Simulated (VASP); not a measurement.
Here is a VASP 6.6.1 calculation.

File INCAR:

```
ALGO = Normal
EDIFF = 1E-6
ENCUT = 520
GGA = PE
ISIF = 2
ISMEAR = -1
LASPH = T
LCHARG = F
LREAL = F
LWAVE = F
NBANDS = 48
NELECT = 77.0
NELM = 100
PREC = Accurate
SIGMA = 0.1
```

KPOINTS

```
k-points
0
Gamma
  3 3 3
```

POSCAR

```
SrBi2O6
1.0
    2.7470320000      4.7894400000      0.0127360000
   -2.7175460000      4.7724160000      0.0230580000
   -0.0099490000      0.0199170000      5.3133420000
Sr Bi O
1 2 6
Direct
    1.0315591776     -0.0311704743      1.0076659457
    0.3348535055      0.3197413549      0.5031113581
    0.6836455146      0.6664218748      0.4946231082
    0.6435318346      0.3744250537      0.2790466877
    0.0040564137      0.6748803305      0.3079461000
    0.4019326314      0.9690684982      0.2427961920
    0.0070894605      0.3249820388      0.7001040537
    0.4263104584      0.5803408773      0.7193126304
    0.6848687054     -0.0415738309      0.7341488881
```

Potentials or basis: VASP PAW PBE potentials, release 64 (Sr_sv, Bi_d, O).

Run with:

```console
$ cat potpaw_PBE.64/Sr_sv/POTCAR potpaw_PBE.64/Bi_d/POTCAR potpaw_PBE.64/O/POTCAR > POTCAR
$ mpirun -np 1 vasp_std > vasp.out
```

Q: Predict the band gap on the k mesh.

A: None (metal or under the smearing width).

Q: Estimate the largest force.

A: 2.462 eV/Å.

Forces on the atoms (eV/Å):
```
Sr  -0.451  0.288 -0.581
Bi   1.803  1.535 -0.676
Bi   0.009 -1.640  0.170
O    0.767 -0.026 -1.133
O    0.549  0.110 -0.794
O   -0.607  0.253  0.112
O    0.011 -0.465  1.089
O   -1.542  0.193  1.680
O   -0.538 -0.248  0.133
```

Caveat: the k mesh is coarse (spacing up to 0.44 Å⁻¹), so the values aren't converged; the cell carries a net charge on a neutralising background, which shifts energy and pressure; the cell is charged against a uniform background, so pressure and absolute levels hang on convention; spin-orbit coupling is left out, which moves the levels of the heavy elements; an odd number of electrons without spin polarisation forces a metal; a magnetic or distorted state may lie lower.

Timing: the PBE single point behind this (9 atoms in its input) took 72 s of wall time on one MPI rank of Intel Xeon 6975P-C (Granite Rapids). The host was shared with other jobs.
